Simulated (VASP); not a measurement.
A VASP calculation is set up with these files.

### INCAR
```
ALGO = Normal
EDIFF = 1E-7
ENCUT = 400
GGA = PS
ISIF = 2
ISMEAR = -5
LASPH = .TRUE.
LCHARG = .TRUE.
LEFG = .TRUE.
LMAXMIX = 4
LORBIT = 11
LREAL = .FALSE.
LWAVE = .FALSE.
NEDOS = 601
NELM = 100
PREC = Accurate
SYSTEM = AgGaS2
```

### POSCAR
```
AgGaS2
1
   -2.8242518679     2.8242518679     5.2364005117
    2.8242518679    -2.8242518679     5.2364005117
    2.8242518679     2.8242518679    -5.2364005117
Ga Ag S
2 2 4
Direct
  0.5000000000   0.5000000000   0.0000000000
  0.2500000000   0.7500000000   0.5000000000
  0.0000000000   0.0000000000   0.0000000000
  0.7500000000   0.2500000000   0.5000000000
  0.8750000000   0.8430660491   0.4680660491
  0.1569339509   0.6250000000   0.0319339509
  0.3750000000   0.4069339509   0.5319339509
  0.5930660491   0.1250000000   0.9680660491
```

### KPOINTS
```
Automatic mesh
0
Gamma
6 6 6
0 0 0
```

POTCAR, in this order: Ga_d Ag S (PBE.64 set). Program: vasp_std.

**Question.** Translate this PBEsol calculation to the unnamed code.

**Answer.** One equivalent input (not run):
Unnamed-code input:
```yaml
crystal:
  lattice:
    - [-2.8242519, 2.8242519, 5.2364005]
    - [2.8242519, -2.8242519, 5.2364005]
    - [2.8242519, 2.8242519, -5.2364005]
  atoms:
    - { symbol: Ga, position: [0.5000000, 0.5000000, 0.0000000] }
    - { symbol: Ga, position: [0.2500000, 0.7500000, 0.5000000] }
    - { symbol: Ag, position: [0.0000000, 0.0000000, 0.0000000] }
    - { symbol: Ag, position: [0.7500000, 0.2500000, 0.5000000] }
    - { symbol: S, position: [0.8750000, 0.8430660, 0.4680660] }
    - { symbol: S, position: [0.1569340, 0.6250000, 0.0319340] }
    - { symbol: S, position: [0.3750000, 0.4069340, 0.5319340] }
    - { symbol: S, position: [0.5930660, 0.1250000, 0.9680660] }
kpoints:
  mp_grid: { grid: [6, 6, 6] }
hamiltonian:
  xc: pbesol
  pseudopotentials: { kind: paw }
scf:
  occupations: { method: tetrahedron }
  max_iter: 100
output: { forces: true, stress: true, eigenvalues: true }
```
Limits of the translation: each code has its own PAW files, so the cut-off isn't converted (ENCUT is set for VASP's; basis.ecutwfc is left out, and the unnamed code then takes the one that its files recommend); the unnamed code stops its SCF on the density residual and VASP on the energy change (EDIFF); the field gradients of LEFG aren't asked of the other code.

The compound is AgGaS2 in the chalcopyrite structure. It was relaxed first.
